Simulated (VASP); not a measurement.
**Bi2Se3 (Paraguanajuatite): what each functional gives for the gap**

How does the band gap of Bi2Se3 (Paraguanajuatite) depend on the functional? The starting structure is a measured crystal structure from the Crystallography Open Database. The atoms were first relaxed with LDA in that cell, in a run that isn't shown, and the relaxed structure is the one below. Meshes and data sets differ where the inputs say so.

Calculated with VASP 6.6.1; Kohn-Sham DFT with plane waves and PAW; LDA, PBE, r2SCAN, TB-mBJ, LDA + spin-orbit coupling, r2SCAN + spin-orbit coupling, TB-mBJ + spin-orbit coupling and HSE06.

## Step 1: The starting structure

The structure is trigonal, space group R-3m (No. 166). Conventional cell: a = 4.143 Å, b = 4.143 Å, c = 28.636 Å, α = 90.00°, β = 90.00°, γ = 120.00°. Bi has 6 Se at 2.86 to 3.06 Å nearest. Nearest to Se lie 3 Bi at 2.86 Å. Nearest to Se lie 6 Bi at 3.06 Å. Farther neighbours and most contacts between anions are not listed.

As a file:

```
Bi Se
1.0
    -4.14300    0.00000    0.00000
     2.07150   -3.58794    0.00000
     2.07150    1.19598    9.54533
Bi Se
2 3
Direct
  0.20014 0.60007 0.80021
  0.79986 0.39993 0.19979
  0.57540 0.78770 0.36310
  0.42460 0.21230 0.63690
  0.00000 0.00000 0.00000
```

## Step 2: Bands with LDA

LDA, the lowest rung, knows the local density alone.

INCAR reads:

```
SYSTEM = Bi2Se3
PREC = Accurate
ENCUT = 350
EDIFF = 1E-06
NELM = 100
ISMEAR = 0
SIGMA = 0.03
LREAL = .FALSE.
ALGO = Normal
GGA = CA
NBANDS = 39
LORBIT = 11
LWAVE = .FALSE.
LCHARG = .FALSE.
KPAR = 16
LASPH = .TRUE.
```

POSCAR reads:

```
Bi2Se3
1.0
   -4.1430000000      0.0000000000      0.0000000000
    2.0715000000     -3.5879432479      0.0000000000
    2.0715000000      1.1959810826      9.5453333333
Bi Se
2 3
Direct
    0.2001387802      0.6000693901      0.8002081703
    0.7998612198      0.3999306099      0.1997918297
    0.5753992533      0.7876996267      0.3630988800
    0.4246007467      0.2123003733      0.6369011200
    0.0000000000      0.0000000000      0.0000000000
```

KPOINTS reads:

```
Automatic mesh
0
Gamma
6 6 6
0 0 0
```

KPOINTS_OPT reads:

```
Line mode
8
Line-mode
Reciprocal
  0.00000000   0.00000000   0.00000000 GAMMA
  0.00000000  -0.50000000   0.00000000 L

  0.00000000  -0.50000000   0.00000000 L
 -0.35426507  -0.32286747   0.17713253 B1

 -0.32286747  -0.32286747  -0.17713253 B
  0.00000000   0.00000000  -0.50000000 Z

  0.00000000   0.00000000  -0.50000000 Z
  0.00000000   0.00000000   0.00000000 GAMMA

  0.00000000   0.00000000   0.00000000 GAMMA
 -0.33856627  -0.33856627   0.33856627 X

 -0.33856627  -0.32286747   0.00000000 Q
 -0.50000000   0.00000000   0.00000000 F

 -0.50000000   0.00000000   0.00000000 F
 -0.48430120   0.00000000  -0.17713253 P1

 -0.48430120   0.00000000  -0.17713253 P1
  0.00000000   0.00000000  -0.50000000 Z

  0.00000000  -0.50000000   0.00000000 L
  0.00000000  -0.48430120  -0.33856627 P
```

Potentials, in the order of the species: Bi_d and Se (LDA family, release 64).

Command:

```bash
$ mpirun -np 16 vasp_std
```

Log:

```text
[banner, memory and clock lines left out]
running   16 mpi-ranks, on    1 nodes
 distrk:  each k-point on    1 cores,   16 groups
 distr:  one band on    1 cores,    1 groups

 POSCAR found type information on POSCAR BiSe
 POSCAR found :  2 types and       5 ions
|                                                                             |
|           W    W    AA    RRRRR   N    N  II  N    N   GGGG   !!!           |
|           W    W   A  A   R    R  NN   N  II  NN   N  G    G  !!!           |
|           W    W  A    A  R    R  N N  N  II  N N  N  G       !!!           |
|           W WW W  AAAAAA  RRRRR   N  N N  II  N  N N  G  GGG   !            |
|           WW  WW  A    A  R   R   N   NN  II  N   NN  G    G                |
|           W    W  A    A  R    R  N    N  II  N    N   GGGG   !!!           |
|                                                                             |
|     For optimal performance we recommend to set                             |
|       NCORE = 2 up to number-of-cores-per-socket                            |
|     NCORE specifies how many cores store one orbital (NPAR=cpu/NCORE).      |
|     This setting can greatly improve the performance of VASP for DFT.       |
|     The default, NCORE=1 might be grossly inefficient on modern             |
|     multi-core architectures or massively parallel machines. Do your        |
|     Unfortunately you need to use the default for GW and RPA                |
|     calculations (for HF NCORE is supported but not extensively tested      |
|     yet).                                                                   |
|                                                                             |

 LDA part: xc-table for (Slater(with rela. corr.)+CA(PZ))
 , standard interpolation
 POSCAR, INCAR and KPOINTS ok, starting setup
 FFT: planning ... GRIDC
 FFT: planning ... GRID_SOFT
 FFT: planning ... GRID
 WAVECAR not read
 entering main loop
       N       E                     dE             d eps       ncg     rms          rms(c)
DAV:   1     0.405498960470E+03    0.40550E+03   -0.17780E+04  2496   0.966E+02
DAV:   2     0.224009792576E+02   -0.38310E+03   -0.36130E+03  2612   0.299E+02
DAV:   3    -0.224616014763E+02   -0.44863E+02   -0.43439E+02  3082   0.117E+02
DAV:   4    -0.241368586340E+02   -0.16753E+01   -0.16690E+01  2955   0.252E+01
DAV:   5    -0.241972217396E+02   -0.60363E-01   -0.60357E-01  3522   0.438E+00    0.527E+00
DAV:   6    -0.234141983959E+02    0.78302E+00   -0.72795E-01  3550   0.596E+00    0.329E+00
DAV:   7    -0.234021446631E+02    0.12054E-01   -0.26905E-01  2862   0.195E+00    0.176E+00
DAV:   8    -0.233973346671E+02    0.48100E-02   -0.36624E-02  2969   0.899E-01    0.486E-01
DAV:   9    -0.233965700368E+02    0.76463E-03   -0.23404E-03  3271   0.270E-01    0.107E-01
DAV:  10    -0.233965686485E+02    0.13884E-05   -0.39205E-04  2956   0.954E-02    0.483E-02
DAV:  11    -0.233965717383E+02   -0.30899E-05   -0.49489E-05  3146   0.422E-02    0.218E-02
DAV:  12    -0.233965748250E+02   -0.30866E-05   -0.18966E-05  2661   0.172E-02    0.685E-03
DAV:  13    -0.233965746254E+02    0.19960E-06   -0.12782E-06  2050   0.698E-03
   1 F= -.23396575E+02 E0= -.23396567E+02  d E =-.156615E-04
 Start KPOINTS_OPT (optional k-point list driver)
k-point batch [1-32\72]
       N       E                     dE             ncg
DAV:   1     0.121856649193E+04   -0.19598E+05     2496
DAV:   2    -0.109427461206E+05   -0.12161E+05     2604
DAV:   3    -0.123717432876E+05   -0.14290E+04     3067
DAV:   4    -0.124253242322E+05   -0.53581E+02     2948
DAV:   5    -0.124272494658E+05   -0.19252E+01     3557
DAV:   6    -0.124272866635E+05   -0.37198E-01     3323
DAV:   7    -0.124272874462E+05   -0.78268E-03     3581
DAV:   8    -0.124272874578E+05   -0.11595E-04     3084
DAV:   9    -0.124272874581E+05   -0.30388E-06     1910
[...]
k-point batch [65-72\72]
       N       E                     dE             ncg
DAV:   1     0.240989379802E+05   -0.93603E+04      624
DAV:   2     0.211116387351E+05   -0.29873E+04      664
DAV:   3     0.207774488585E+05   -0.33419E+03      751
DAV:   4     0.207659360168E+05   -0.11513E+02      744
DAV:   5     0.207654551466E+05   -0.48087E+00      914
DAV:   6     0.207654481985E+05   -0.69481E-02      824
DAV:   7     0.207654480163E+05   -0.18219E-03      921
DAV:   8     0.207654480135E+05   -0.27827E-05      736
DAV:   9     0.207654480134E+05   -0.10638E-06      473
```

The job ended after 20 s (16 MPI ranks of Intel Xeon 6975P-C (Granite Rapids), shared host; peak memory 4.4 GiB; 4.2 min of CPU time).

Lines that name or quote the potential files are left out of all logs, and their timing lines are given in words.

From OUTCAR (step 2):

```text
ion  position               nearest neighbor table
   1  0.200  0.600  0.800-   4 2.86   4 2.86   4 2.86   5 3.06   5 3.06   5 3.06
   2  0.800  0.400  0.200-   3 2.86   3 2.86   3 2.86   5 3.06   5 3.06   5 3.06
   3  0.575  0.788  0.363-   2 2.86   2 2.86   2 2.86
   4  0.425  0.212  0.637-   1 2.86   1 2.86   1 2.86
   5  0.000  0.000  0.000-   1 3.06   2 3.06   2 3.06   1 3.06   2 3.06   1 3.06

  LATTYP: Found a trigonal (rhomboedric) cell.
 ALAT       =     9.8404710987
 COS(alpha) =     0.9113725833

 Subroutine GETGRP returns: Found 12 space group operations
 (whereof 12 operations were pure point group operations)

The static configuration has the point symmetry D_3d.

 Found     32 irreducible k-points:

   k-points           NKPTS =     32   k-points in BZ     NKDIM =     32   number of bands    NBANDS=     39

   dimension x,y,z NGX =    28 NGY =   28 NGZ =   60
   dimension x,y,z NGXF=    56 NGYF=   56 NGZF=  120

   ENCUT  =  350.0 eV  25.72 Ry    5.07 a.u.   6.32  6.32 15.01*2*pi/ulx,y,z

   NELECT =      48.0000    total number of electrons

 k-points in reciprocal lattice and weights: Automatic mesh
   0.00000000  0.00000000  0.00000000       0.005
   0.16666667  0.00000000 -0.00000000       0.028
   0.33333333 -0.00000000 -0.00000000       0.028
   0.50000000 -0.00000000 -0.00000000       0.014
   0.00000000  0.16666667 -0.00000000       0.028
   0.16666667  0.16666667 -0.00000000       0.056
   0.33333333  0.16666667 -0.00000000       0.056
   0.00000000  0.33333333 -0.00000000       0.028
   0.16666667  0.33333333 -0.00000000       0.056
[...]
0.16666667  0.16666667  0.33333333       0.028
   0.00000000  0.00000000  0.50000000       0.005

 average (electrostatic) potential at core
       1-106.3662       2-106.3662       3 -59.3693       4 -59.3693       5 -59.2545

 E-fermi :   4.8739

 k-point     1 :       0.0000    0.0000    0.0000
  band No.  band energies     occupation
    ...
     20       3.0172      2.00000
     21       3.0172      2.00000
     22       3.6317      2.00000
     23       3.6317      2.00000
     24       4.8284      1.96815
     25       4.9195      0.03185
     26       6.1540      0.00000
     27       6.1540      0.00000
     28       6.8835      0.00000
     29       7.5096      0.00000
    ...

 k-point     2 :       0.1667    0.0000   -0.0000
  band No.  band energies     occupation
    ...
     20       2.9913      2.00000
     21       3.1915      2.00000
     22       3.4728      2.00000
     23       3.9589      2.00000
     24       4.2227      2.00000
     25       6.0259      0.00000
     26       6.4234      0.00000
     27       6.7105      0.00000
     28       7.1019      0.00000
     29       7.7286      0.00000
    ...

 k-point     3 :       0.3333   -0.0000   -0.0000
  band No.  band energies     occupation
    ...
     20       2.4861      2.00000
     21       2.5884      2.00000
     22       3.1916      2.00000
     23       3.3028      2.00000
     24       3.5183      2.00000
     25       6.3830      0.00000
     26       7.2570      0.00000
     27       7.6036      0.00000
     28       7.7021      0.00000
     29       8.1566      0.00000
    ...

  Total       -1.6264009     -1.6264009     -1.5269681      0.0000000      0.0000000      0.0000000
  in kB      -18.3648168    -18.3648168    -17.2420514      0.0000000      0.0000000      0.0000000
  external PRESSURE =     -17.9905617 kB  Pullay stress =       0.0000000 kB

  energy-cutoff  :      350.00
  volume of cell :      141.89
      direct lattice vectors                 reciprocal lattice vectors
    -4.143000000  0.000000000  0.000000000    -0.241370987 -0.139355604  0.069842157
     2.071500000 -3.587943248  0.000000000     0.000000000 -0.278711209  0.034921078
     2.071500000  1.195981083  9.545333333     0.000000000  0.000000000  0.104763235

 POSITION                                       TOTAL-FORCE (eV/Angst)
 -----------------------------------------------------------------------------------
      2.07150     -1.19598      7.63825        -0.000000     -0.000000      0.006096
     -2.07150     -1.19598      1.90708         0.000000      0.000000     -0.006096
      0.00000     -2.39196      3.46590         0.000000     -0.000000      0.002950
     -0.00000      0.00000      6.07943        -0.000000      0.000000     -0.002950
      0.00000      0.00000      0.00000        -0.000000      0.000000      0.000000
 -----------------------------------------------------------------------------------
    total drift:                                0.000000      0.000000      0.000000

  FREE ENERGIE OF THE ION-ELECTRON SYSTEM (eV)
  ---------------------------------------------------
  free  energy   TOTEN  =       -23.3965746254 eV

  energy  without entropy=      -23.3965589639  energy(sigma->0) =      -23.39656679

 total charge
# of ion       s       p       d       tot
------------------------------------------
    1        1.618   1.088   9.958  12.664
    2        1.618   1.088   9.958  12.664
    3        1.496   2.252   0.023   3.771
    4        1.496   2.252   0.023   3.771
    5        1.479   2.315   0.022   3.815
--------------------------------------------------
tot          7.707   8.996  19.983  36.685

[... 3 further parts left out ...]
```

Spin-orbit coupling is off here; with elements this heavy it can split and shift levels by tenths of an eV, and by up to about 1 eV where a band edge is a 6p state.

LDA gives a direct gap of 0.091 eV. Read at the sampled points alone, a gap this small can hide bands that cross between them, as inverted bands do.

## Step 3: Bands with PBE

PBE, the usual starting point, adds the gradient of the density.

INCAR, as its differences from that of step 2:

```diff
@@ -9,3 +9,3 @@
 ALGO = Normal
-GGA = CA
+GGA = PE
 NBANDS = 39
```

POSCAR is that of step 2.

KPOINTS is that of step 2.

KPOINTS_OPT is that of step 2.

PAW data sets: Bi_d and Se (PBE family, release 64).

Command:

```bash
$ mpirun -np 16 vasp_std
```

Log:

```text
[banner, memory and clock lines left out]
running   16 mpi-ranks, on    1 nodes
[...]
[... a notice as in an earlier step ...]

 LDA part: xc-table for (Slater+PW92), standard interpolation
 POSCAR, INCAR and KPOINTS ok, starting setup
[...]
entering main loop
       N       E                     dE             d eps       ncg     rms          rms(c)
DAV:   1     0.408042897329E+03    0.40804E+03   -0.17855E+04  2496   0.971E+02
DAV:   2     0.256422745556E+02   -0.38240E+03   -0.36059E+03  2612   0.299E+02
DAV:   3    -0.192358061757E+02   -0.44878E+02   -0.43460E+02  3077   0.117E+02
DAV:   4    -0.208771148651E+02   -0.16413E+01   -0.16356E+01  2955   0.249E+01
[...]
DAV:  12    -0.201501879552E+02   -0.32568E-04   -0.47910E-05  2910   0.280E-02    0.579E-03
DAV:  13    -0.201501890611E+02   -0.11059E-05   -0.25516E-06  2744   0.110E-02    0.360E-03
DAV:  14    -0.201501890663E+02   -0.52032E-08   -0.56050E-07  2096   0.407E-03
   1 F= -.20150189E+02 E0= -.20150189E+02  d E =-.492799E-09
 Start KPOINTS_OPT (optional k-point list driver)
k-point batch [1-32\72]
       N       E                     dE             ncg
DAV:   1     0.135224736178E+04   -0.19464E+05     2496
DAV:   2    -0.107971764225E+05   -0.12149E+05     2604
DAV:   3    -0.122251496565E+05   -0.14280E+04     3046
DAV:   4    -0.122775795430E+05   -0.52430E+02     2947
DAV:   5    -0.122794780935E+05   -0.18986E+01     3527
DAV:   6    -0.122795152206E+05   -0.37127E-01     3313
DAV:   7    -0.122795160189E+05   -0.79837E-03     3567
DAV:   8    -0.122795160308E+05   -0.11896E-04     3089
DAV:   9    -0.122795160312E+05   -0.30829E-06     1848
[...]
k-point batch [65-72\72]
       N       E                     dE             ncg
DAV:   1     0.241333431913E+05   -0.93259E+04      624
DAV:   2     0.211476341098E+05   -0.29857E+04      664
DAV:   3     0.208145947212E+05   -0.33304E+03      751
DAV:   4     0.208033502824E+05   -0.11244E+02      752
DAV:   5     0.208029111819E+05   -0.43910E+00      906
DAV:   6     0.208029044302E+05   -0.67516E-02      832
DAV:   7     0.208029042691E+05   -0.16115E-03      921
DAV:   8     0.208029042665E+05   -0.26250E-05      720
DAV:   9     0.208029042664E+05   -0.11380E-06      473
```

Elapsed: 25 s, on 16 MPI ranks; peak memory 5 GiB; 5.3 min of CPU time.

From OUTCAR (step 3):

```text
  Total        2.0831828      2.0831828      2.3070280      0.0000000     -0.0000000     -0.0000000
  in kB       23.5226562     23.5226562     26.0502473      0.0000000     -0.0000000     -0.0000000
  external PRESSURE =      24.3651865 kB  Pullay stress =       0.0000000 kB

 POSITION                                       TOTAL-FORCE (eV/Angst)
 -----------------------------------------------------------------------------------
      2.07150     -1.19598      7.63825         0.000000     -0.000000      0.026141
     -2.07150     -1.19598      1.90708        -0.000000      0.000000     -0.026141
      0.00000     -2.39196      3.46590         0.000000     -0.000000      0.158397
     -0.00000      0.00000      6.07943        -0.000000      0.000000     -0.158397
      0.00000      0.00000      0.00000        -0.000000      0.000000      0.000000
 -----------------------------------------------------------------------------------
    total drift:                                0.000000      0.000000      0.000000

  FREE ENERGIE OF THE ION-ELECTRON SYSTEM (eV)
  ---------------------------------------------------
  free  energy   TOTEN  =       -20.1501890663 eV

  energy  without entropy=      -20.1501890659  energy(sigma->0) =      -20.15018907

[... 2 parts as in an earlier step ...]

[... 1 further part left out ...]
[key lines of the parts left out:]
E-fermi :   5.0524
```

PBE gives a direct gap of 0.214 eV. The least gap is +0.123 eV from that of LDA.

## Step 4: Bands with r2SCAN

r2SCAN adds the kinetic-energy density, costs more than a GGA and is run with LASPH.

INCAR, as its differences from that of step 3:

```diff
@@ -9,3 +9,4 @@
 ALGO = Normal
-GGA = PE
+METAGGA = R2SCAN
+LASPH = .TRUE.
 NBANDS = 39
@@ -15,2 +16 @@
 KPAR = 16
-LASPH = .TRUE.
```

POSCAR is that of step 3.

KPOINTS is that of step 3.

KPOINTS_OPT is that of step 3.

Command:

```bash
$ mpirun -np 16 vasp_std
```

Log:

```text
[banner, memory and clock lines left out]
running   16 mpi-ranks, on    1 nodes
[...]
[... a notice as in an earlier step ...]

|                                                                             |
|               ----> ADVICE to this user running VASP <----                  |
|                                                                             |
|     You enforced a specific xc type in the INCAR file but a different       |
|     [... a line on the potential file left out ...]
|     I HOPE YOU KNOW WHAT YOU ARE DOING!                                     |
|                                                                             |

 LDA part: xc-table for (None), standard interpolation
 POSCAR, INCAR and KPOINTS ok, starting setup
[...]
entering main loop
       N       E                     dE             d eps       ncg     rms          rms(c)
DAV:   1     0.268846550774E+03    0.26885E+03   -0.18244E+04  2496   0.993E+02
DAV:   2    -0.125108519819E+03   -0.39396E+03   -0.37136E+03  2627   0.307E+02
[...]
1 F= -.16201431E+03 E0= -.16201431E+03  d E =-.546407E-25
 Start KPOINTS_OPT (optional k-point list driver)
k-point batch [1-32\72]
       N       E                     dE             ncg
DAV:   1     0.913673773181E+03   -0.19903E+05     2496
DAV:   2    -0.116980865039E+05   -0.12612E+05     2605
DAV:   3    -0.131812125813E+05   -0.14831E+04     2994
DAV:   4    -0.132360521290E+05   -0.54840E+02     2986
DAV:   5    -0.132381822361E+05   -0.21301E+01     3544
DAV:   6    -0.132382215380E+05   -0.39302E-01     3337
DAV:   7    -0.132382225995E+05   -0.10615E-02     3569
DAV:   8    -0.132382226145E+05   -0.15047E-04     3187
DAV:   9    -0.132382226148E+05   -0.31083E-06     1854
[...]
k-point batch [65-72\72]
       N       E                     dE             ncg
DAV:   1     0.240190374643E+05   -0.94402E+04      624
DAV:   2     0.209197371990E+05   -0.30993E+04      664
DAV:   3     0.205735635676E+05   -0.34617E+03      743
DAV:   4     0.205616580702E+05   -0.11905E+02      768
DAV:   5     0.205611879788E+05   -0.47009E+00      921
DAV:   6     0.205611807600E+05   -0.72188E-02      848
DAV:   7     0.205611805687E+05   -0.19124E-03      936
DAV:   8     0.205611805656E+05   -0.31057E-05      728
DAV:   9     0.205611805655E+05   -0.12835E-06      480
```

Elapsed: 59 s, on 16 MPI ranks; peak memory 4.9 GiB; 13 min of CPU time.

From OUTCAR (step 4):

```text
  Total        1.0223633      1.0223633      1.3900192      0.0000000     -0.0000000     -0.0000000
  in kB       11.5442101     11.5442101     15.6956668      0.0000000     -0.0000000     -0.0000000
  external PRESSURE =      12.9280290 kB  Pullay stress =       0.0000000 kB

 POSITION                                       TOTAL-FORCE (eV/Angst)
 -----------------------------------------------------------------------------------
      2.07150     -1.19598      7.63825         0.000000      0.000000     -0.110207
     -2.07150     -1.19598      1.90708        -0.000000     -0.000000      0.110207
      0.00000     -2.39196      3.46590         0.000000      0.000000     -0.078744
     -0.00000      0.00000      6.07943        -0.000000     -0.000000      0.078744
      0.00000      0.00000      0.00000         0.000000      0.000000      0.000000
 -----------------------------------------------------------------------------------
    total drift:                                0.000000      0.000000      0.000000

  FREE ENERGIE OF THE ION-ELECTRON SYSTEM (eV)
  ---------------------------------------------------
  free  energy   TOTEN  =      -162.0143069913 eV

  energy  without entropy=     -162.0143069913  energy(sigma->0) =     -162.01430699

[... 2 parts as in an earlier step ...]

[... 1 further part left out ...]
[key lines of the parts left out:]
E-fermi :   4.9869
```

r2SCAN gives a direct gap of 0.481 eV. The least gap is +0.390 eV from that of LDA.

[end of part 1 of 3]

[Lines on the potential files, build, host, timing and source positions are cut from VASP's logs without a mark.]

[Logs are printed without paths, hosts, clocks, repeated set-up lines and the standing remarks that a program may print on its own settings, such as how far it seeks lower states.]

[Hosts, paths, dates, database ids (printed as entryN), source tags and the programs' standing remarks are cut or masked in the printed files.]
